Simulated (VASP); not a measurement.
OSZICAR of a VASP run on AlB2 (AlB2 type):

File OSZICAR:
```
       N       E                     dE             d eps       ncg     rms          rms(c)
DAV:   1     0.787501850037E+01    0.78750E+01   -0.39518E+03  2128   0.872E+02
DAV:   2    -0.163697954165E+02   -0.24245E+02   -0.23760E+02  2952   0.123E+02
DAV:   3    -0.167082729023E+02   -0.33848E+00   -0.33610E+00  2632   0.166E+01
DAV:   4    -0.167094163662E+02   -0.11435E-02   -0.11571E-02  3240   0.750E-01
DAV:   5    -0.167094172551E+02   -0.88886E-06   -0.87792E-06  2744   0.153E-02    0.552E+00
DAV:   6    -0.153125954305E+02    0.13968E+01   -0.31876E+00  2296   0.105E+01    0.254E+00
DAV:   7    -0.151302723377E+02    0.18232E+00   -0.99786E-01  2712   0.587E+00    0.896E-01
DAV:   8    -0.151304614332E+02   -0.18910E-03   -0.15633E-02  2208   0.139E+00    0.168E-01
DAV:   9    -0.151305011710E+02   -0.39738E-04   -0.15367E-03  3032   0.257E-01    0.699E-02
DAV:  10    -0.151304899996E+02    0.11171E-04   -0.34882E-05  2624   0.558E-02    0.187E-02
DAV:  11    -0.151304874504E+02    0.25492E-05   -0.30119E-06  2936   0.183E-02    0.498E-03
DAV:  12    -0.151304868687E+02    0.58176E-06   -0.70815E-08  2136   0.232E-03    0.141E-03
DAV:  13    -0.151304868212E+02    0.47448E-07   -0.59454E-09  1456   0.924E-04
   1 F= -.15130487E+02 E0= -.15130487E+02  d E =0.000000E+00
```

**Question.** Which electronic solver shows in the log?

**Answer.** It is blocked Davidson (ALGO = Normal, or the opening steps of other solvers). The INCAR had ALGO = Normal.

**Question.** Can the final energy be trusted as converged?

**Answer.** Self-consistency was reached. It stopped with EDIFF = 1E-7, NELM = 100 (rev-vdW-DF2, plane waves, VASP's PBE PAW potentials (set 64)).

The compound is AlB2 in the AlB2 type structure. It was relaxed first. The electron count is odd and the run is not spin-polarised, which forces a metal.
